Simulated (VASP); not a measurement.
# CoS (P6/mmm) in VASP: notebook

Runs on CoS. Level: PBE. Tasks: single point, relaxation of cell and atoms.

Program: VASP 6.6.1. These are calculated values, not measurements. Logs are shortened: lines on timing, memory, paths and dates and some standing lists are left out, and cuts for length are marked.

### Step 1. The cell of the first run

It takes space group P6/mmm (No. 191, hexagonal). Conventional cell: a = 2.685 Å, b = 2.685 Å, c = 4.233 Å, α = 90.00°, β = 90.00°, γ = 120.00°. Within 2.8 Å of Co (site symmetry 6/mmm) lie 2 S at 2.12 Å and 6 Co at 2.69 Å. Within 2.8 Å of S (site symmetry 6/mmm) lie 2 Co at 2.12 Å and 6 S at 2.69 Å.

The cell was generated, and may not be a known phase.

### Step 2. Single point, PBE

File INCAR:

```
PREC = Accurate
ENCUT = 520
EDIFF = 1E-7
ISMEAR = 0
SIGMA = 0.1
LREAL = False
LASPH = True
NELM = 100
ALGO = Normal
ISIF = 2
LWAVE = False
LCHARG = True
GGA = PE
LELF = True
LVHAR = True
NBANDS = 14
```

File KPOINTS:

```
regular mesh
0
Gamma
  24 24 14
```

File POSCAR:

```
CoS
1.0
    2.6850802081      0.0000000000      0.0000000000
   -1.3425401041      2.3253476714      0.0000000000
    0.0000000000      0.0000000000      4.2326084832
Co S
1 1
Direct
    0.0000000000      0.0000000000      0.5000000000
    0.0000000000      0.0000000000      0.0000000000
```

Potentials or basis: VASP PAW PBE potentials, release 64 (Co, S).

Launch:

```bash
$ cat potpaw_PBE.64/Co/POTCAR potpaw_PBE.64/S/POTCAR > POTCAR
$ mpirun -np 1 vasp_std > vasp.out
```

OUTCAR:

```text
PREC = Accurate
   ENCUT = 520
   EDIFF = 1E-7
   ISMEAR = 0
   LREAL = False
   LASPH = True
   NELM = 100
   ISIF = 2
   GGA = PE

 ion  position               nearest neighbor table
   1  0.000  0.000  0.500-   2 2.12   2 2.12
   2  0.000  0.000  0.000-   1 2.12   1 2.12

  LATTYP: Found a hexagonal cell.
 ALAT       =     2.6850802081
 C/A-ratio  =     1.5763434070

  Lattice vectors:

 A1 = (   2.6850802081,   0.0000000000,   0.0000000000)
 A2 = (  -1.3425401041,   2.3253476714,   0.0000000000)
 A3 = (   0.0000000000,   0.0000000000,   4.2326084832)

Analysis of symmetry for initial positions (statically):
=====================================================================
 Subroutine PRICEL returns:
 Original cell was already a primitive cell.

 Routine SETGRP: Setting up the symmetry group for a
 hexagonal supercell.

 Subroutine GETGRP returns: Found 24 space group operations
 (whereof 24 operations were pure point group operations)
 out of a pool of 24 trial point group operations.

The static configuration has the point symmetry D_6h.

Analysis of symmetry for dynamics (positions and initial velocities):
=====================================================================
 Subroutine PRICEL returns:
 Original cell was already a primitive cell.

 Routine SETGRP: Setting up the symmetry group for a
 hexagonal supercell.

 Subroutine GETGRP returns: Found 24 space group operations
 (whereof 24 operations were pure point group operations)
 out of a pool of 24 trial point group operations.

The dynamic configuration has the point symmetry D_6h.

 Subroutine INISYM returns: Found 24 space group operations
 (whereof 24 operations are pure point group operations),
 and found     1 'primitive' translations

----------------------------------------------------------------------------------------

                                     Primitive cell

  volume of cell :      26.4273

  direct lattice vectors                    reciprocal lattice vectors
     2.685080208  0.000000000  0.000000000     0.372428353  0.215021610  0.000000000
    -1.342540104  2.325347671  0.000000000     0.000000000  0.430043220  0.000000000
     0.000000000  0.000000000  4.232608483     0.000000000  0.000000000  0.236260926

  length of vectors
     2.685080208  2.685080208  4.232608483     0.430043220  0.430043220  0.236260926

  position of ions in fractional coordinates (direct lattice)
     0.000000000  0.000000000  0.500000000
     0.000000000  0.000000000  0.000000000

  ion indices of the primitive-cell ions
   primitive index   ion index
                 1           1
                 2           2

----------------------------------------------------------------------------------------

 KPOINTS: regular mesh

Automatic generation of k-mesh.
 Grid dimensions read from file:
 generate k-points for:   24   24   14

 Generating k-lattice:

  Cartesian coordinates                     Fractional coordinates (reciprocal lattice)
     0.015517848  0.008959234  0.000000000     0.041666667  0.000000000  0.000000000
     0.000000000  0.017918467  0.000000000     0.000000000  0.041666667  0.000000000
     0.000000000  0.000000000  0.016875780     0.000000000  0.000000000  0.071428571

  Length of vectors
     0.017918467  0.017918467  0.016875780

  Shift w.r.t. Gamma in fractional coordinates (k-lattice)
     0.000000000  0.000000000  0.000000000

 Subroutine IBZKPT returns following result:
 ===========================================

 Found    488 irreducible k-points:

 Following reciprocal coordinates:
            Coordinates               Weight
  0.000000  0.000000  0.000000      1.000000
  0.041667  0.000000  0.000000      6.000000
  0.083333  0.000000  0.000000      6.000000
  0.125000  0.000000  0.000000      6.000000
  0.166667  0.000000  0.000000      6.000000
  0.208333  0.000000  0.000000      6.000000
[... 16 lines left out ...]
  0.416667  0.041667  0.000000     12.000000
  0.458333  0.041667  0.000000     12.000000
 [... further k-points ...]
   k-points           NKPTS =    488   k-points in BZ     NKDIM =    488   number of bands    NBANDS=     14
   number of dos      NEDOS =    301   number of ions     NIONS =      2
   total plane-waves  NPLWV =  12800
   dimension x,y,z NGX =    20 NGY =   20 NGZ =   32
   dimension x,y,z NGXF=    40 NGYF=   40 NGZF=   64
   ions per type =               1   1
   NGX,Y,Z   is equivalent  to a cutoff of  12.38, 12.38, 12.57 a.u.
   NGXF,Y,Z  is equivalent  to a cutoff of  24.77, 24.77, 25.14 a.u.
 SYSTEM =  unknown system
   PREC   = accura    normal or accurate (medium, high low for compatibility)
   ISTART =      0    job   : 0-new  1-cont  2-samecut
   ICHARG =      2    charge: 1-file 2-atom 10-const
   ISPIN  =      1    spin polarized calculation?
   LNONCOLLINEAR =      F non collinear calculations
   LSORBIT =      F    spin-orbit coupling
   LASPH  =      T    aspherical Exc in radial PAW
   ENCUT  =  520.0 eV  38.22 Ry    6.18 a.u.   4.99  4.99  7.87*2*pi/ulx,y,z
   NELM   =    100;   NELMIN=  2; NELMDL= -5     # of ELM steps
   EDIFF  = 0.1E-06   stopping-criterion for ELM
   LREAL  =      F    real-space projection
   EDIFFG = 0.1E-05   stopping-criterion for IOM
   NSW    =      0    number of steps for IOM
   IBRION =     -1    ionic relax: 0-MD 1-quasi-New 2-CG
   NFREE  =      0    steps in history (QN), initial steepest desc. (CG)
   ISIF   =      2    stress and relaxation
   ISYM   =      2    0-nonsym 1-usesym 2-fastsym
   POTIM  = 0.5000    time-step for ionic-motion
   TEBEG  =    0.0;   TEEND  =   0.0 temperature during run
   PSTRESS=    0.0 pullay stress
   NELECT =      15.0000    total number of electrons
   NUPDOWN=      -1.0000    fix difference up-down
   EMIN   =  10.00;   EMAX   =-10.00  energy-range for DOS
   EFERMI =   0.00;   METHOD = LEGACY
   ISMEAR =     0;   SIGMA  =   0.10  broadening in eV -4-tet -1-fermi 0-gaus
   EFERMI_NEDOS =   21; number of points for ismear=-14 and -15
   IALGO  =     38    algorithm
   IMIX   =      4    mixing-type and parameters
     AMIX     =   0.40;   BMIX     =  1.00
     AMIX_MAG =   1.60;   BMIX_MAG =  1.00
  volume/ion in A,a.u.               =      13.21        89.17
  Fermi-wavevector in a.u.,A,eV,Ry     =   1.355462  2.561453 24.997692  1.837279
  Thomas-Fermi vector in A             =   2.482548
   LORBIT       =      0    0 simple, 1 ext, 2 COOP (PROOUT), +10 PAW based schemes
   GGA     = PE    functional components
   LHFCALC =     F    Hartree Fock is set to
   AEXX    =    0.0000 exact exchange contribution
   IVDW    =     0    specifies the selected vdW correction
   LEPSILON=     F    determine dielectric tensor
   LRPA    =     F    only Hartree local field effects (RPA)
 non-spin polarized calculation
 Gauss-broadening in eV      SIGMA  =   0.10
  energy-cutoff  :      520.00
  volume of cell :       26.43
 maximum number of plane-waves:       732
 NGX is ok and might be reduce to    20
   NGX =  9   NGY =  9   NGZ = 15

 number of electron      14.9999997 magnetization

 Free energy of the ion-electron system (eV)
  ---------------------------------------------------
  ext. energy  EPLUGINS =         0.00000000
  ---------------------------------------------------
  free energy    TOTEN  =       -10.12383680 eV

  energy without entropy =      -10.11000165  energy(sigma->0) =      -10.11691923

 E-fermi :   8.9518     XC(G=0): -12.0487

 val. band max:        8.9484171418   @ k =   0.3333   0.2083   0.4286
 cond. band min:       8.9566853417   @ k =   0.1667   0.1667   0.0714
 fundamental gap:      0.0082682000
 Fermi energy:         8.9518356502

 k-point     1 :       0.0000    0.0000    0.0000
  band No.  band energies     occupation
      1      -7.8943      2.00000
      2       2.7119      2.00000
      3       4.9458      2.00000
      4       7.8739      2.00000
      5       7.8739      2.00000
      6       8.2592      2.00000
      7       8.2592      2.00000
      8       8.6034      2.00000
      9      11.8478      0.00000
     10      11.8478      0.00000
     11      21.4409      0.00000
     12      21.4409      0.00000
     13      21.6371      0.00000
     14      22.7463      0.00000

 k-point     2 :       0.0417    0.0000    0.0000
  band No.  band energies     occupation
      1      -7.8545      2.00000
      2       2.7420      2.00000
      3       4.9845      2.00000
      4       7.8556      2.00000
      5       7.8937      2.00000
      6       8.2443      2.00000
      7       8.2539      2.00000
      8       8.6044      2.00000
      9      11.6443      0.00000
     10      11.7808      0.00000
     11      21.2221      0.00000
     12      21.5861      0.00000
     13      21.8186      0.00000
     14      22.6463      0.00000

 k-point     3 :       0.0833    0.0000    0.0000
  band No.  band energies     occupation
      1      -7.7357      2.00000
      2       2.8319      2.00000
      3       5.0953      2.00000
      4       7.7999      2.00000
      5       7.9524      2.00000
      6       8.1996      2.00000
      7       8.2384      2.00000
      8       8.6049      2.00000
      9      11.0969      0.00000
     10      11.5930      0.00000
     11      20.6653      0.00000
     12      22.0072      0.00000
     13      22.3332      0.00000
     14      22.3382      0.00000

 k-point     4 :       0.1250    0.0000    0.0000
  band No.  band energies     occupation
      1      -7.5390      2.00000
      2       2.9803      2.00000
      3       5.2596      2.00000
      4       7.6991      2.00000
      5       8.0470      2.00000
      6       8.1263      2.00000
      7       8.2138      2.00000
      8       8.5907      2.00000
      9      10.3645      0.00000
     10      11.3171      0.00000
     11      19.9811      0.00000
     12      21.8190      0.00000
     13      22.6688      0.00000
     14      23.0275      0.00000

 k-point     5 :       0.1667    0.0000    0.0000
  band No.  band energies     occupation
      1      -7.2669      2.00000
      2       3.1849      2.00000
      3       5.4343      2.00000
      4       7.5147      2.00000
      5       8.0253      2.00000
      6       8.1727      2.00000
      7       8.1817      2.00000
      8       8.5167      2.00000
      9       9.6896      0.00000
     10      10.9915      0.00000
     11      19.2939      0.00000
[... 276 lines left out ...]
 k-point    22 :       0.3750    0.0417    0.0000
  band No.  band energies     occupation
      1      -4.7502      2.00000
      2       2.3999      2.00000
      3       5.0914      2.00000
      4       6.3984      2.00000
      5       6.9671      2.00000
      6       7.9674      2.00000
      7       8.5106      2.00000
      8       8.9307      1.23489
      9       9.3261      0.00000
     10      11.3268      0.00000
     11      17.0382      0.00000
     12      17.0841      0.00000
     13      18.1153      0.00000
     14      23.7041      0.00000

 k-point    23 :       0.4167    0.0417    0.0000
  band No.  band energies     occupation
      1      -4.3158      2.00000
      2       1.7310      2.00000
      3       5.4933      2.00000
      4       6.3525      2.00000
      5       6.6697      2.00000
      6       7.9471      2.00000
      7       8.5432      2.00000
      8       8.9893      0.59644
      9       9.2439      0.00004
     10      12.1015      0.00000
     11      16.6537      0.00000
     12      16.9087      0.00000
     13      16.9556      0.00000
     14      23.5511      0.00000

 k-point    24 :       0.4583    0.0417    0.0000
  band No.  band energies     occupation
      1      -4.0521      2.00000
      2       1.3468      2.00000
      3       5.8541      2.00000
      4       6.3278      2.00000
      5       6.3649      2.00000
      6       7.9367      2.00000
      7       8.5536      2.00000
      8       9.0050      0.45254
      9       9.2235      0.00012
     10      12.7047      0.00000
     11      16.1473      0.00000
     12      16.4555      0.00000
     13      16.8355      0.00000
     14      23.4743      0.00000

 [... further k-points ...]

------------------------ aborting loop because EDIFF is reached ----------------------------------------

  FORCE on cell =-STRESS in cart. coord.  units (eV):
  Direction    XX          YY          ZZ          XY          YZ          ZX
  --------------------------------------------------------------------------------------
  -------------------------------------------------------------------------------------
  Total       -0.0011965     -0.0011965      0.0290508      0.0000000      0.0000000     -0.0000000
  in kB       -0.0725368     -0.0725368      1.7612245      0.0000000      0.0000000     -0.0000000
  external PRESSURE =       0.5387170 kB  Pullay stress =       0.0000000 kB

 VOLUME and BASIS-vectors are now :
 -----------------------------------------------------------------------------
  energy-cutoff  :      520.00
  volume of cell :       26.43
      direct lattice vectors                 reciprocal lattice vectors
     2.685080208  0.000000000  0.000000000     0.372428353  0.215021610  0.000000000
    -1.342540104  2.325347671  0.000000000     0.000000000  0.430043220  0.000000000
     0.000000000  0.000000000  4.232608483     0.000000000  0.000000000  0.236260926

 POSITION                                       TOTAL-FORCE (eV/Angst)
 -----------------------------------------------------------------------------------
      0.00000      0.00000      2.11630        -0.000000      0.000000      0.000000
      0.00000      0.00000      0.00000         0.000000      0.000000      0.000000
 -----------------------------------------------------------------------------------
    total drift:                               -0.000000      0.000000      0.000000

  FREE ENERGIE OF THE ION-ELECTRON SYSTEM (eV)
  ---------------------------------------------------
  free  energy   TOTEN  =       -10.1238368036 eV

  energy  without entropy=      -10.1100016499  energy(sigma->0) =      -10.11691923
```

It took 63 s on 1 thread of Intel Xeon 6975P-C (Granite Rapids), shared host; peak memory 0.29 GiB.

Results:

```yaml
Free_energy: -10.1238 eV
Pressure: 0.1 GPa
Band_gap_on_the_k_mesh: zero (an odd number of electrons rules out a gap without spin polarisation)
```

Stress tensor (GPa, compression positive):
```
-0.01  0.00  0.00
 0.00 -0.01  0.00
 0.00  0.00  0.18
```

Caveat: an odd number of electrons without spin polarisation forces a metal; a magnetic or distorted state may lie lower; the run has no spin polarisation. With open d or f shells a metallic result of PBE can be an artefact of self-interaction; +U or a hybrid may open a gap.

### Step 3. Relaxation of cell and atoms, PBE

This run uses another cell than the first one, of 13.37 Å³/atom.

File INCAR:

```
  PREC = Accurate
  ENCUT = 600
  EDIFF = 1E-6
  ISMEAR = 0
  SIGMA = 0.1
  LREAL = False
  LASPH = True
  NELM = 100
  ALGO = Normal
  ISIF = 3
  LWAVE = False
  LCHARG = False
  GGA = PE
  IBRION = 2
  NSW = 100
  EDIFFG = -0.01
```

File KPOINTS:

```
Automatic mesh
0
Gamma
  24 24 14
```

File POSCAR:

```
CoS
1.0
    2.7077406667      0.0000000000      0.0000000000
   -1.3538703334      2.3449722043      0.0000000000
    0.0000000000      0.0000000000      4.2119178093
Co S
1 1
Direct
    0.0000000000      0.0000000000      0.5000000000
    0.0000000000      0.0000000000      0.0000000000
```

Potentials or basis: VASP PAW PBE potentials, release 64 (Co, S).

Launch:

```bash
$ cat potpaw_PBE.64/Co/POTCAR potpaw_PBE.64/S/POTCAR > POTCAR
$ mpirun -np 1 vasp_std > vasp.out
```

Wall time 5.2 min (1 thread of Intel Xeon 6975P-C (Granite Rapids), shared host); peak memory 0.34 GiB.

Results (log left out):

```
Free energy                           : -10.1241 eV
Relaxed volume                        : 13.20 Å³/atom
Relaxed cell                          : a = 2.684 Å, b = 2.684 Å, c = 4.233 Å, α = 90.00°, β = 90.00°, γ = 120.00°
Space group after relaxing (to 0.1 Å) : P6/mmm (No. 191)
Energy gained by relaxing             : 0.9 meV/atom
Ionic steps                           : 11
Pressure after relaxing               : 0.0 GPa
Band gap on the k mesh                : zero (an odd number of electrons rules out a gap without spin polarisation)
```

Stress tensor (GPa, compression positive):
```
-0.05  0.00  0.00
 0.00 -0.05  0.00
 0.00  0.00  0.10
```

The path:
```csv
step,energy change (eV),largest force (eV/Å),pressure (GPa),volume (Å³)
1,0.0000,0.0000,0.02,26.74
2,-0.0007,0.0000,-0.94,26.75
3,-0.0007,0.0000,-0.92,26.75
4,-0.0013,0.0000,-0.74,26.63
5,-0.0015,0.0000,-0.33,26.40
6,-0.0016,0.0000,-0.29,26.44
7,-0.0015,0.0000,-0.47,26.54
8,-0.0016,0.0000,-0.42,26.48
9,-0.0016,0.0000,-0.42,26.47
10,-0.0016,0.0000,-0.40,26.46
11,-0.0017,0.0000,0.00,26.41
```

Final structure:
```cif
data_structure
_symmetry_space_group_name_H-M 'P 1'
_symmetry_Int_Tables_number 1
_cell_length_a 2.6838
_cell_length_b 2.6838
_cell_length_c 4.2330
_cell_angle_alpha 90.000
_cell_angle_beta 90.000
_cell_angle_gamma 120.000
_cell_volume 26.41
loop_
_atom_site_label
_atom_site_type_symbol
_atom_site_fract_x
_atom_site_fract_y
_atom_site_fract_z
_atom_site_occupancy
Co1 Co 0.00000 0.00000 0.50000 1
S1 S 0.00000 0.00000 0.00000 1
```

Levels at points of the mesh, in eV from the Fermi level:
```csv
k point,band 3,band 4,band 5,band 6,band 7,band 8,band 9,band 10,band 11
"(0.00, 0.00, 0.00)",-4.01,-1.08,-1.08,-0.69,-0.69,-0.35,2.91,2.91,12.49
"(0.50, 0.00, 0.00)",-3.02,-2.68,-2.63,-1.00,-0.37,0.23,0.32,3.76,7.06
"(0.00, 0.00, 0.50)",-3.55,-1.07,-1.07,-1.01,-1.01,3.64,3.64,6.52,6.95
"(0.50, 0.00, 0.50)",-5.76,-2.56,-1.82,-0.89,0.24,0.32,1.62,1.86,7.08
```

Caveat: an odd number of electrons without spin polarisation forces a metal; a magnetic or distorted state may lie lower; the run has no spin polarisation. With open d or f shells a metallic result of PBE can be an artefact of self-interaction; +U or a hybrid may open a gap.

[end of part 1 of 2]
